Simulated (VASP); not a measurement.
Computed with PBE GGA, VASP's PBE PAW potentials (set 64) (plane waves; VASP).

A VASP calculation is set up with these files.

INCAR:
```
ALGO = Normal
EDIFF = 1E-6
ENCUT = 400
GGA = PE
ISIF = 2
ISMEAR = 1
LASPH = .TRUE.
LCHARG = .FALSE.
LMAXMIX = 4
LREAL = .FALSE.
LWAVE = .FALSE.
NELM = 100
PREC = Low
SIGMA = 0.1
SYSTEM = TiS2
```

POSCAR:
```
TiS2
1.0
  1.7050000000  -2.9531470000   0.0000000000
  1.7050000000   2.9531470000   0.0000000000
  0.0000000000   0.0000000000   5.7000000000
Ti S
1 2
Cartesian
  0.0000000000   0.0000000000   0.0000000000
  1.7050000000   0.9843843021   1.4250000000
  1.7050000000  -0.9843843021   4.2750000000
```

**KPOINTS**
```
Regular mesh
0
gamma
 9 9 5
0 0 0
```

POTCAR, in this order: Ti_sv S (PBE.64 set). Program: vasp_std.

The run wrote:

**OSZICAR**
```
       N       E                     dE             d eps       ncg     rms          rms(c)
DAV:   1     0.182182700033E+03    0.18218E+03   -0.10344E+04  1600   0.126E+03
DAV:   2    -0.536115294995E+01   -0.18754E+03   -0.18596E+03  1816   0.344E+02
DAV:   3    -0.233036744146E+02   -0.17943E+02   -0.17118E+02  2488   0.993E+01
DAV:   4    -0.237433710620E+02   -0.43970E+00   -0.43957E+00  2112   0.158E+01
DAV:   5    -0.237626777896E+02   -0.19307E-01   -0.19306E-01  2560   0.281E+00    0.147E+01
DAV:   6    -0.210681319713E+02    0.26945E+01   -0.42895E+01  2224   0.524E+01    0.116E+01
DAV:   7    -0.202287507782E+02    0.83938E+00   -0.22524E+01  2288   0.335E+01    0.588E+00
DAV:   8    -0.200096934935E+02    0.21906E+00   -0.45011E+00  2048   0.166E+01    0.317E+00
DAV:   9    -0.199242064159E+02    0.85487E-01   -0.66301E-01  2104   0.642E+00    0.563E-01
DAV:  10    -0.199252975755E+02   -0.10912E-02   -0.15199E-02  1784   0.109E+00    0.371E-01
DAV:  11    -0.199281514422E+02   -0.28539E-02   -0.17673E-02  2512   0.873E-01    0.392E-01
DAV:  12    -0.199254882151E+02    0.26632E-02   -0.19926E-02  2368   0.961E-01    0.665E-02
DAV:  13    -0.199255760561E+02   -0.87841E-04   -0.89719E-04  2040   0.224E-01    0.592E-02
DAV:  14    -0.199255236994E+02    0.52357E-04   -0.23863E-04  2176   0.116E-01    0.122E-02
DAV:  15    -0.199255228271E+02    0.87233E-06   -0.16194E-05  2072   0.247E-02    0.710E-03
DAV:  16    -0.199255227415E+02    0.85589E-07   -0.18724E-06  1368   0.872E-03
   1 F= -.19925523E+02 E0= -.19925517E+02  d E =-.162862E-04
```

File OUTCAR:
```
------------------------ aborting loop because EDIFF is reached ----------------------------------------
  FORCE on cell =-STRESS in cart. coord.  units (eV):
  Direction    XX          YY          ZZ          XY          YZ          ZX
  --------------------------------------------------------------------------------------
  Total       -0.0105044     -0.0105044      0.3437076      0.0000000      0.0000000      0.0000000
  in kB       -0.2932010     -0.2932011      9.5936829      0.0000000      0.0000000      0.0000000
  external PRESSURE =       3.0024269 kB  Pullay stress =       0.0000000 kB
  volume of cell :       57.40
      direct lattice vectors                 reciprocal lattice vectors
     1.705000000 -2.953147000  0.000000000     0.293255132 -0.169310908  0.000000000
     1.705000000  2.953147000  0.000000000     0.293255132  0.169310908  0.000000000
     0.000000000  0.000000000  5.700000000     0.000000000  0.000000000  0.175438596
  FREE ENERGIE OF THE ION-ELECTRON SYSTEM (eV)
  ---------------------------------------------------
  free  energy   TOTEN  =       -19.9255227415 eV

  energy  without entropy=      -19.9255064553  energy(sigma->0) =      -19.92551731
```
(Selected blocks of OUTCAR.)

### OUTCAR
```
 val. band max:        5.4060941739   @ k =   0.0000   0.4444   0.4000

 cond. band min:       5.4476287300   @ k =   0.0000   0.0000   0.2000


 Fermi energy:         5.4401069711

 k-point     1 :       0.0000    0.0000    0.0000
  band No.  band energies     occupation
      1     -52.2269      2.00000
      2     -28.4586      2.00000
      3     -28.4133      2.00000
      4     -28.4128      2.00000
      5      -8.3062      2.00000
      6      -6.6383      2.00000
      7       0.1033      2.00000
      8       2.6744      2.00000
      9       2.6745      2.00000
     10       5.4000      1.62266
     11       5.5105      0.07722
     12       5.5106      0.07667
     13       5.9234     -0.00000
     14       5.9236     -0.00000
     15       6.3292     -0.00000
     16       8.8665      0.00000

 k-point     2 :       0.1111   -0.0000    0.0000
  band No.  band energies     occupation
      1     -52.2256      2.00000
      2     -28.4556      2.00000
      3     -28.4280      2.00000
      4     -28.4166      2.00000
      5      -8.1626      2.00000
      6      -6.6073      2.00000
      7       0.2825      2.00000
      8       2.4177      2.00000
      9       2.7240      2.00000
     10       4.4452      2.00000
     11       4.9300      2.00000
     12       5.3662      1.94542
     13       6.0621     -0.00000
     14       6.4425     -0.00000
     15       6.5858     -0.00000
     16       8.6275      0.00000

 k-point     3 :       0.2222    0.0000    0.0000
  band No.  band energies     occupation
      1     -52.2219      2.00000
      2     -28.4661      2.00000
      3     -28.4480      2.00000
      4     -28.4253      2.00000
      5      -7.7646      2.00000
      6      -6.5311      2.00000
      7       0.7862      2.00000
      8       1.9196      2.00000
      9       2.8246      2.00000
     10       2.8873      2.00000
     11       4.3216      2.00000
     12       4.8490      2.00000
     13       5.9162     -0.00000
...
```

The compound is TiS2 in the 1T layered structure. The cell was not relaxed at this level. The run is one of a series of settings (PREC = Low against the base run), some of them coarse on purpose.
